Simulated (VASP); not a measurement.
OSZICAR of a VASP run on Al₅In₃As₈ (ordered alloy cell):

### OSZICAR
```
       N       E                     dE             d eps       ncg     rms          rms(c)
DAV:   1     0.625446931169E+03    0.62545E+03   -0.32669E+04  1456   0.127E+03
DAV:   2     0.220635141963E+02   -0.60338E+03   -0.57772E+03  1528   0.321E+02
DAV:   3    -0.675216398122E+02   -0.89585E+02   -0.87276E+02  1880   0.140E+02
DAV:   4    -0.715599088694E+02   -0.40383E+01   -0.40207E+01  1696   0.314E+01
DAV:   5    -0.717670252983E+02   -0.20712E+00   -0.20694E+00  2312   0.718E+00    0.106E+01
DAV:   6    -0.699852658945E+02    0.17818E+01   -0.37096E+00  2080   0.146E+01    0.619E+00
DAV:   7    -0.698057029313E+02    0.17956E+00   -0.19738E+00  2064   0.504E+00    0.190E+00
DAV:   8    -0.697994919041E+02    0.62110E-02   -0.17227E-01  1984   0.283E+00    0.120E+00
DAV:   9    -0.698060435365E+02   -0.65516E-02   -0.20805E-02  2088   0.117E+00    0.283E-01
DAV:  10    -0.698062327517E+02   -0.18922E-03   -0.58720E-03  2176   0.629E-01    0.205E-01
DAV:  11    -0.698066952712E+02   -0.46252E-03   -0.14055E-03  1744   0.151E-01    0.152E-01
DAV:  12    -0.698066975570E+02   -0.22858E-05   -0.74111E-05  1848   0.497E-02    0.456E-02
DAV:  13    -0.698067026504E+02   -0.50934E-05   -0.15261E-05  1768   0.141E-02    0.132E-02
DAV:  14    -0.698067045516E+02   -0.19013E-05   -0.51200E-06  1504   0.118E-02    0.111E-02
DAV:  15    -0.698067048364E+02   -0.28475E-06   -0.56978E-07  1208   0.379E-03
   1 F= -.69806705E+02 E0= -.69806705E+02  d E =-.571742E-13
```

Task: Which electronic solver shows in the log?

Result: It is blocked Davidson (ALGO = Normal, or the opening steps of other solvers). The INCAR had ALGO = Normal.

Task: Can the final energy be trusted as converged?

Result: The run converged. It stopped with EDIFF = 1E-6, NELM = 100 (PBE GGA, plane waves, VASP's PBE PAW potentials (set 64)).
